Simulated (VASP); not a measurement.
Input:

```cif
data_K
_chemical_formula_sum 'K1'
_space_group_name_H-M_alt 'P 1'
_space_group_IT_number 1
_cell_length_a 4.62457
_cell_length_b 4.62457
_cell_length_c 4.62457
_cell_angle_alpha 109.471
_cell_angle_beta 109.471
_cell_angle_gamma 109.471
loop_
_space_group_symop_operation_xyz
  'x, y, z'
loop_
_atom_site_label
_atom_site_type_symbol
_atom_site_fract_x
_atom_site_fract_y
_atom_site_fract_z
_atom_site_occupancy
K1 K 0.00000 0.00000 0.00000 1
```

Level of theory: r2SCAN meta-GGA, VASP's PBE PAW potentials (set 64) (plane waves; VASP). Numerical set-up: 480 eV cut-off, 10×10×10 Γ-centred mesh, first-order Methfessel-Paxton smearing of 0.10 eV, potentials K_sv.

Each relaxation starts from this cell; other phases were not tried.

Task: The cell is relaxed at 15 GPa. What happens?

Result: The volume per atom goes from 76.14 to 31.20 Å³ (-59.0 %), and the lattice stays bcc because the relaxation keeps the starting symmetry (real potassium is fcc at this pressure); its conventional cubic cell, with two atoms where the input's primitive cell has one, becomes a = 3.9663 Å, b = 3.9663 Å, c = 3.9663 Å, α = 90.00°, β = 90.00°, γ = 90.00°, space group Im-3m.

Failed runs are left out, and for metals the shear rows, which the mesh's noise covers.

The compound is K in the bcc structure.
